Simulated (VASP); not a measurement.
A convergence study with VASP on ZrN (rock salt): a few settings are varied, all else stays as given below, so the limit is that of these other settings. The cell's lengths are 1 % over those of the tabulated start and one atom is moved, so it is off equilibrium.

```yaml
crystal:
  lattice:
    - [0.00000, 2.31290, 2.31290]
    - [2.31290, 0.00000, 2.31290]
    - [2.31290, 2.31290, 0.00000]
  atoms:
    - { symbol: Zr, position: [0.00000, 0.00000, 0.00000] }
    - { symbol: N, position: [0.48690, 0.51310, 0.51310] }
```

The numbers are results of LDA (Ceperley-Alder, Perdew-Zunger), VASP's LDA PAW potentials (set 64) (plane waves; VASP), not measurements. The last row used: ADDGRID = .TRUE., 600 eV cut-off, 15×15×15 Γ-centred mesh, first-order Methfessel-Paxton smearing of 0.10 eV, potentials Zr_sv N.

```json
[
 {"setting": "ADDGRID = unset, ENCUT = 300, PREC = Low", "E (eV/atom)": "-11.1613", "pressure (GPa)": "-33.92", "plane waves": "303"},
 {"setting": "ADDGRID = unset, ENCUT = 300, PREC = Normal", "E (eV/atom)": "-11.1613", "pressure (GPa)": "-33.90", "plane waves": "303"},
 {"setting": "ADDGRID = .TRUE., ENCUT = 300, PREC = Normal", "E (eV/atom)": "-11.1613", "pressure (GPa)": "-33.90", "plane waves": "303"},
 {"setting": "ADDGRID = unset, ENCUT = 300, PREC = Accurate", "E (eV/atom)": "-11.1607", "pressure (GPa)": "-33.75", "plane waves": "303"},
 {"setting": "ADDGRID = .TRUE., ENCUT = 300, PREC = Accurate", "E (eV/atom)": "-11.1607", "pressure (GPa)": "-33.75", "plane waves": "303"},
 {"setting": "ADDGRID = unset, ENCUT = 400, PREC = Low", "E (eV/atom)": "-11.1648", "pressure (GPa)": "-18.12", "plane waves": "463"},
 {"setting": "ADDGRID = unset, ENCUT = 400, PREC = Normal", "E (eV/atom)": "-11.1648", "pressure (GPa)": "-18.11", "plane waves": "463"},
 {"setting": "ADDGRID = .TRUE., ENCUT = 400, PREC = Normal", "E (eV/atom)": "-11.1648", "pressure (GPa)": "-18.11", "plane waves": "463"},
 {"setting": "ADDGRID = unset, ENCUT = 400, PREC = Accurate", "E (eV/atom)": "-11.1636", "pressure (GPa)": "-18.17", "plane waves": "463"},
 {"setting": "ADDGRID = .TRUE., ENCUT = 400, PREC = Accurate", "E (eV/atom)": "-11.1636", "pressure (GPa)": "-18.17", "plane waves": "463"},
 {"setting": "ADDGRID = unset, ENCUT = 500, PREC = Low", "E (eV/atom)": "-11.1627", "pressure (GPa)": "-15.36", "plane waves": "639"},
 {"setting": "ADDGRID = unset, ENCUT = 500, PREC = Normal", "E (eV/atom)": "-11.1627", "pressure (GPa)": "-15.35", "plane waves": "639"},
 {"setting": "ADDGRID = .TRUE., ENCUT = 500, PREC = Normal", "E (eV/atom)": "-11.1627", "pressure (GPa)": "-15.35", "plane waves": "639"},
 {"setting": "ADDGRID = unset, ENCUT = 500, PREC = Accurate", "E (eV/atom)": "-11.1626", "pressure (GPa)": "-15.36", "plane waves": "639"},
 {"setting": "ADDGRID = .TRUE., ENCUT = 500, PREC = Accurate", "E (eV/atom)": "-11.1626", "pressure (GPa)": "-15.36", "plane waves": "639"},
 {"setting": "ADDGRID = unset, ENCUT = 600, PREC = Low", "E (eV/atom)": "-11.1627", "pressure (GPa)": "-15.36", "plane waves": "869"},
 {"setting": "ADDGRID = unset, ENCUT = 600, PREC = Normal", "E (eV/atom)": "-11.1627", "pressure (GPa)": "-15.36", "plane waves": "869"},
 {"setting": "ADDGRID = .TRUE., ENCUT = 600, PREC = Normal", "E (eV/atom)": "-11.1627", "pressure (GPa)": "-15.36", "plane waves": "869"},
 {"setting": "ADDGRID = unset, ENCUT = 600, PREC = Accurate", "E (eV/atom)": "-11.1627", "pressure (GPa)": "-15.35", "plane waves": "869"},
 {"setting": "ADDGRID = .TRUE., ENCUT = 600, PREC = Accurate", "E (eV/atom)": "-11.1627", "pressure (GPa)": "-15.35", "plane waves": "869"}
]
```

Left out are rungs that failed or repeat a setting and relaxations that didn't move; long series are thinned to 24 rows.

The compound is ZrN in the rock salt structure. The cell was not relaxed at this level, it is distorted from the ideal structure. The electron count is odd and the run is not spin-polarised, which forces a metal.
